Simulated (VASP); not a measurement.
# PrAs (F-43m) in VASP: further runs

Runs on PrAs. Level: PBEsol. Tasks: single point.

Program: VASP 6.6.1. These are calculated values, not measurements. Logs are shortened: lines on timing, memory, paths and dates and some standing lists are left out, and cuts for length are marked.

## Step 1: The cell of the first run

Symmetry: F-43m, No. 216, cubic system. Conventional cell: a = 6.556 Å, b = 6.556 Å, c = 6.556 Å, α = 90.00°, β = 90.00°, γ = 90.00°. Pr (site symmetry -43m) has 4 As at 2.84 Å within 3.7 Å. Within 3.7 Å of As (site symmetry -43m) lie 4 Pr at 2.84 Å.

## Step 2: Single point, PBEsol, collinear spin, ferromagnetic start

Contents of INCAR:

```
PREC = Accurate
ENCUT = 520
EDIFF = 1E-6
ISMEAR = 0
SIGMA = 0.05
LREAL = False
LASPH = True
NELM = 150
ALGO = Normal
ISIF = 2
LWAVE = False
LCHARG = False
ISPIN = 2
MAGMOM = 2 0
LORBIT = 11
LMAXMIX = 6
GGA = PS
NBANDS = 20
```

Contents of KPOINTS:

```
Automatic mesh
0
Gamma
  8 8 8
```

Contents of POSCAR:

```
PrAs
1.0
    0.0000000000      3.2779638884      3.2779638884
    3.2779638884      0.0000000000      3.2779638884
    3.2779638884      3.2779638884      0.0000000000
Pr As
1 1
Direct
    0.0000000000      0.0000000000      0.0000000000
    0.2500000000      0.2500000000      0.2500000000
```

Potentials or basis: VASP PAW PBE potentials, release 64 (Pr, As).

On the command line:

```sh
> cat potpaw_PBE.64/Pr/POTCAR potpaw_PBE.64/As/POTCAR > POTCAR
> mpirun -np 1 vasp_std > vasp.out
```

OUTCAR:

```text
PREC = Accurate
   ENCUT = 520
   EDIFF = 1E-6
   ISMEAR = 0
   LREAL = False
   LASPH = True
   NELM = 150
   ISIF = 2
   ISPIN = 2
   LORBIT = 11
   GGA = PS

 ion  position               nearest neighbor table
   1  0.000  0.000  0.000-   2 2.84   2 2.84   2 2.84   2 2.84
   2  0.250  0.250  0.250-   1 2.84   1 2.84   1 2.84   1 2.84

  LATTYP: Found a face centered cubic cell.
 ALAT       =     6.5559277768

  Lattice vectors:

 A1 = (   0.0000000000,   3.2779638884,   3.2779638884)
 A2 = (   3.2779638884,   0.0000000000,   3.2779638884)
 A3 = (   3.2779638884,   3.2779638884,   0.0000000000)

Analysis of symmetry for initial positions (statically):
=====================================================================
 Subroutine PRICEL returns:
 Original cell was already a primitive cell.

 Routine SETGRP: Setting up the symmetry group for a
 face centered cubic supercell.

 Subroutine GETGRP returns: Found 24 space group operations
 (whereof 24 operations were pure point group operations)
 out of a pool of 48 trial point group operations.

The static configuration has the point symmetry T_d .

Analysis of symmetry for dynamics (positions and initial velocities):
=====================================================================
 Subroutine PRICEL returns:
 Original cell was already a primitive cell.

 Routine SETGRP: Setting up the symmetry group for a
 face centered cubic supercell.

 Subroutine GETGRP returns: Found 24 space group operations
 (whereof 24 operations were pure point group operations)
 out of a pool of 48 trial point group operations.

The dynamic configuration has the point symmetry T_d .

Analysis of structural, dynamic, and magnetic symmetry:
=====================================================================
 Subroutine PRICEL returns:
 Original cell was already a primitive cell.

 Routine SETGRP: Setting up the symmetry group for a
 face centered cubic supercell.

 Subroutine GETGRP returns: Found 24 space group operations
 (whereof 24 operations were pure point group operations)
 out of a pool of 48 trial point group operations.

The overall configuration has the point symmetry T_d .

 Subroutine INISYM returns: Found 24 space group operations
 (whereof 24 operations are pure point group operations),
 and found     1 'primitive' translations

----------------------------------------------------------------------------------------

                                     Primitive cell

  volume of cell :      70.4438

  direct lattice vectors                    reciprocal lattice vectors
     0.000000000  3.277963888  3.277963888    -0.152533712  0.152533712  0.152533712
     3.277963888  0.000000000  3.277963888     0.152533712 -0.152533712  0.152533712
     3.277963888  3.277963888  0.000000000     0.152533712  0.152533712 -0.152533712

  length of vectors
     4.635740988  4.635740988  4.635740988     0.264196139  0.264196139  0.264196139

  position of ions in fractional coordinates (direct lattice)
     0.000000000  0.000000000  0.000000000
     0.250000000  0.250000000  0.250000000

  ion indices of the primitive-cell ions
   primitive index   ion index
                 1           1
                 2           2

----------------------------------------------------------------------------------------

 KPOINTS: Automatic mesh

Automatic generation of k-mesh.
 Grid dimensions read from file:
 generate k-points for:    8    8    8

 Generating k-lattice:

  Cartesian coordinates                     Fractional coordinates (reciprocal lattice)
    -0.019066714  0.019066714  0.019066714     0.125000000  0.000000000  0.000000000
     0.019066714 -0.019066714  0.019066714     0.000000000  0.125000000  0.000000000
     0.019066714  0.019066714 -0.019066714     0.000000000  0.000000000  0.125000000

  Length of vectors
     0.033024517  0.033024517  0.033024517

  Shift w.r.t. Gamma in fractional coordinates (k-lattice)
     0.000000000  0.000000000  0.000000000

 Subroutine IBZKPT returns following result:
 ===========================================

 Found     29 irreducible k-points:

 Following reciprocal coordinates:
            Coordinates               Weight
  0.000000  0.000000  0.000000      1.000000
  0.125000  0.000000  0.000000      8.000000
  0.250000  0.000000  0.000000      8.000000
  0.375000  0.000000  0.000000      8.000000
  0.500000  0.000000  0.000000      4.000000
  0.125000  0.125000  0.000000      6.000000
[... 16 lines left out ...]
  0.500000  0.250000  0.125000     48.000000
 -0.375000  0.250000  0.125000     24.000000
 [... further k-points ...]
   k-points           NKPTS =     29   k-points in BZ     NKDIM =     29   number of bands    NBANDS=     20
   number of dos      NEDOS =    301   number of ions     NIONS =      2
   total plane-waves  NPLWV =  46656
   dimension x,y,z NGX =    36 NGY =   36 NGZ =   36
   dimension x,y,z NGXF=    72 NGYF=   72 NGZF=   72
   ions per type =               1   1
   NGX,Y,Z   is equivalent  to a cutoff of  12.91, 12.91, 12.91 a.u.
   NGXF,Y,Z  is equivalent  to a cutoff of  25.82, 25.82, 25.82 a.u.
 SYSTEM =  unknown system
   PREC   = accura    normal or accurate (medium, high low for compatibility)
   ISTART =      0    job   : 0-new  1-cont  2-samecut
   ICHARG =      2    charge: 1-file 2-atom 10-const
   ISPIN  =      2    spin polarized calculation?
   LNONCOLLINEAR =      F non collinear calculations
   LSORBIT =      F    spin-orbit coupling
   LASPH  =      T    aspherical Exc in radial PAW
   ENCUT  =  520.0 eV  38.22 Ry    6.18 a.u.   8.62  8.62  8.62*2*pi/ulx,y,z
   NELM   =    150;   NELMIN=  2; NELMDL= -5     # of ELM steps
   EDIFF  = 0.1E-05   stopping-criterion for ELM
   LREAL  =      F    real-space projection
   EDIFFG = 0.1E-04   stopping-criterion for IOM
   NSW    =      0    number of steps for IOM
   IBRION =     -1    ionic relax: 0-MD 1-quasi-New 2-CG
   NFREE  =      0    steps in history (QN), initial steepest desc. (CG)
   ISIF   =      2    stress and relaxation
   ISYM   =      2    0-nonsym 1-usesym 2-fastsym
   POTIM  = 0.5000    time-step for ionic-motion
   TEBEG  =    0.0;   TEEND  =   0.0 temperature during run
   PSTRESS=    0.0 pullay stress
   NELECT =      18.0000    total number of electrons
   NUPDOWN=      -1.0000    fix difference up-down
   EMIN   =  10.00;   EMAX   =-10.00  energy-range for DOS
   EFERMI =   0.00;   METHOD = LEGACY
   ISMEAR =     0;   SIGMA  =   0.05  broadening in eV -4-tet -1-fermi 0-gaus
   EFERMI_NEDOS =   21; number of points for ismear=-14 and -15
   IALGO  =     38    algorithm
   IMIX   =      4    mixing-type and parameters
     AMIX     =   0.40;   BMIX     =  1.00
     AMIX_MAG =   1.60;   BMIX_MAG =  1.00
  volume/ion in A,a.u.               =      35.22       237.69
  Fermi-wavevector in a.u.,A,eV,Ry     =   1.038847  1.963136 14.683444  1.079203
  Thomas-Fermi vector in A             =   2.173350
   LORBIT       =     11    0 simple, 1 ext, 2 COOP (PROOUT), +10 PAW based schemes
   GGA     = PS    functional components
   LHFCALC =     F    Hartree Fock is set to
   AEXX    =    0.0000 exact exchange contribution
   IVDW    =     0    specifies the selected vdW correction
   LEPSILON=     F    determine dielectric tensor
   LRPA    =     F    only Hartree local field effects (RPA)
 spin polarized calculation
 Gauss-broadening in eV      SIGMA  =   0.05
  energy-cutoff  :      520.00
  volume of cell :       70.44
 maximum number of plane-waves:      1924
 NGX is ok and might be reduce to    36
   NGX = 17   NGY = 17   NGZ = 17

 number of electron      18.0000004 magnetization       1.9996414

 Free energy of the ion-electron system (eV)
  ---------------------------------------------------
  ext. energy  EPLUGINS =         0.00000000
  ---------------------------------------------------
  free energy    TOTEN  =       -12.61524915 eV

  energy without entropy =      -12.59489010  energy(sigma->0) =      -12.60506963

 E-fermi :   3.1682     XC(G=0):  -8.7671

 val. band max:        3.1668946310   @ k =   0.2500   0.1250   0.0000
 cond. band min:       3.1713287732   @ k =   0.3750   0.3750   0.0000
 fundamental gap:      0.0044341421
 Fermi energy:         3.1681904124

 spin component 1

 k-point     1 :       0.0000    0.0000    0.0000
  band No.  band energies     occupation
      1     -32.7508      1.00000
      2     -14.6933      1.00000
      3     -14.6933      1.00000
      4     -14.6933      1.00000
      5      -6.6606      1.00000
      6       1.2948      1.00000
[... 12 lines left out ...]
     19       9.4638      0.00000
     20       9.4638      0.00000
[... 507 lines left out ...]
 k-point    24 :      -0.3750    0.2500    0.1250
  band No.  band energies     occupation
      1     -32.7385      1.00000
      2     -14.9257      1.00000
      3     -14.7780      1.00000
      4     -14.7403      1.00000
      5      -5.9745      1.00000
      6       1.2238      1.00000
[... 12 lines left out ...]
     19       8.0624      0.00000
     20       8.2809      0.00000

 [... further k-points ...]

 spin component 2

 k-point     1 :       0.0000    0.0000    0.0000
  band No.  band energies     occupation
      1     -31.8165      1.00000
      2     -14.0006      1.00000
      3     -14.0006      1.00000
      4     -14.0006      1.00000
      5      -6.7040      1.00000
      6       1.3863      1.00000
[... 12 lines left out ...]
     19       9.7046      0.00000
     20       9.7046      0.00000
[... 507 lines left out ...]
 k-point    24 :      -0.3750    0.2500    0.1250
  band No.  band energies     occupation
      1     -31.8026      1.00000
      2     -14.2711      1.00000
      3     -14.0957      1.00000
      4     -14.0534      1.00000
      5      -5.9935      1.00000
      6       1.3218      1.00000
[... 12 lines left out ...]
     19       8.4196      0.00000
     20       8.5840      0.00000

 [... further k-points ...]
[... 5 lines left out ...]
  --------------------------------------------------------------------------------------
  -------------------------------------------------------------------------------------
  Total        0.1278856      0.1278856      0.1278856      0.0000000     -0.0000000      0.0000000
  in kB        2.9086385      2.9086385      2.9086385      0.0000000     -0.0000000      0.0000000
  external PRESSURE =       2.9086385 kB  Pullay stress =       0.0000000 kB

 VOLUME and BASIS-vectors are now :
 -----------------------------------------------------------------------------
  energy-cutoff  :      520.00
  volume of cell :       70.44
      direct lattice vectors                 reciprocal lattice vectors
     0.000000000  3.277963888  3.277963888    -0.152533712  0.152533712  0.152533712
     3.277963888  0.000000000  3.277963888     0.152533712 -0.152533712  0.152533712
     3.277963888  3.277963888  0.000000000     0.152533712  0.152533712 -0.152533712

 POSITION                                       TOTAL-FORCE (eV/Angst)
 -----------------------------------------------------------------------------------
      0.00000      0.00000      0.00000         0.000000     -0.000000      0.000000
      1.63898      1.63898      1.63898        -0.000000      0.000000      0.000000
 -----------------------------------------------------------------------------------
    total drift:                               -0.000000     -0.000000     -0.000000

  FREE ENERGIE OF THE ION-ELECTRON SYSTEM (eV)
  ---------------------------------------------------
  free  energy   TOTEN  =       -12.6152491472 eV

  energy  without entropy=      -12.5948901032  energy(sigma->0) =      -12.60506963

 total charge

# of ion       s       p       d       f       tot
--------------------------------------------------
    1        1.961   5.328   0.526   2.119   9.934
    2        1.227   1.649   0.009   0.000   2.885
--------------------------------------------------
tot          3.188   6.977   0.535   2.119  12.819

 magnetization (x)

# of ion       s       p       d       f       tot
--------------------------------------------------
    1       -0.012  -0.038   0.019   1.947   1.916
    2       -0.004  -0.061   0.002   0.000  -0.063
--------------------------------------------------
tot         -0.016  -0.099   0.021   1.947   1.853
```

It took 54 s on 1 thread of Intel Xeon 6975P-C (Granite Rapids), shared host; peak memory 0.28 GiB.

Results:

* Free energy: -12.6152 eV
* Pressure: 0.3 GPa
* Band gap on the k mesh: zero (filled and empty bands overlap)
* Net moment: 2.00 μB per cell
* Site moments: Pr +1.92; As -0.06 μB
* Valence electrons inside the program's atomic spheres: Pr 9.93; As 2.88

Caveat: the magnetic or orbital state may not be the lowest; the PAW data sets were made with another functional, which shifts forces and pressure a little; spin-orbit coupling is left out, which moves the levels of the heavy elements; semilocal functionals describe open f shells poorly, which spoils levels, moments and volumes. The state reached can hang on the start; a lower one may exist.

## Step 3: Single point, PBEsol, collinear spin, ferromagnetic start (35.36 Å³/atom)

This run uses another cell than the first one, of 35.36 Å³/atom.

Contents of INCAR:

```
SYSTEM = PrAs
PREC = Accurate ; ENCUT = 520
EDIFF = 1E-6 ; ISMEAR = 0
SIGMA = 0.05 ; LREAL = .FALSE.
LASPH = .TRUE. ; NELM = 150
ALGO = Normal ; ISIF = 2
LWAVE = .FALSE. ; LCHARG = .FALSE.
ISPIN = 2 ; MAGMOM = 2.19 0
LORBIT = 11 ; LMAXMIX = 6
GGA = PS ; NBANDS = 20
```

Contents of KPOINTS:

```
Automatic mesh
0
G
  8 8 8
  0 0 0
```

Contents of POSCAR:

```
PrAs
1.0
    0.0000000000      3.2823286923      3.2823286923
    3.2823286923      0.0000000000      3.2823286923
    3.2823286923      3.2823286923      0.0000000000
Pr As
1 1
Direct
    0.0000000000      0.0000000000      0.0000000000
    0.2500000000      0.2500000000      0.2500000000
```

Potentials or basis: VASP PAW PBE potentials, release 64 (Pr, As).

On the command line:

```sh
> cat potpaw_PBE.64/Pr/POTCAR potpaw_PBE.64/As/POTCAR > POTCAR
> mpirun -np 1 vasp_std > vasp.out
```

Wall time 60 s (1 thread of Intel Xeon 6975P-C (Granite Rapids), shared host); peak memory 0.28 GiB.

The run converged. Its results:

- Free energy: -12.6156 eV
- Pressure: 0.1 GPa
- Band gap on the k mesh: zero (filled and empty bands overlap)
- Net moment: 2.00 μB per cell
- Site moments: Pr +1.92; As -0.06 μB
- Valence electrons inside the program's atomic spheres: Pr 9.93; As 2.88

Levels at points of the mesh, in eV from the Fermi level:
Spin up:
```csv
k point,band 6,band 7,band 8,band 9,band 10,band 11,band 12,band 13,band 14,band 15
"(0.00, 0.00, 0.00)",-1.86,-1.86,-1.86,-0.40,0.05,0.05,0.05,0.43,0.43,0.43
"(0.50, 0.00, 0.00)",-2.04,-1.48,-1.48,-0.22,-0.08,0.06,0.06,0.36,0.36,0.44
"(0.50, 0.50, 0.00)",-2.73,-0.75,-0.75,-0.19,0.01,0.01,0.01,0.32,0.66,0.66
```
Spin down:
```
           k point  band 5  band 6  band 7  band 8  band 9  band 10  band 11  band 12
(0.00, 0.00, 0.00)   -9.86   -1.77   -1.77   -1.77    1.07     1.36     1.36     1.36
(0.50, 0.00, 0.00)   -9.27   -1.95   -1.39   -1.39    1.23     1.23     1.34     1.36
(0.50, 0.50, 0.00)   -9.06   -2.68   -0.62   -0.62    1.04     1.21     1.41     1.41
```

Caveat: the magnetic or orbital state may not be the lowest; the PAW data sets were made with another functional, which shifts forces and pressure a little; spin-orbit coupling is left out, which moves the levels of the heavy elements; semilocal functionals describe open f shells poorly, which spoils levels, moments and volumes. The state reached can hang on the start; a lower one may exist.
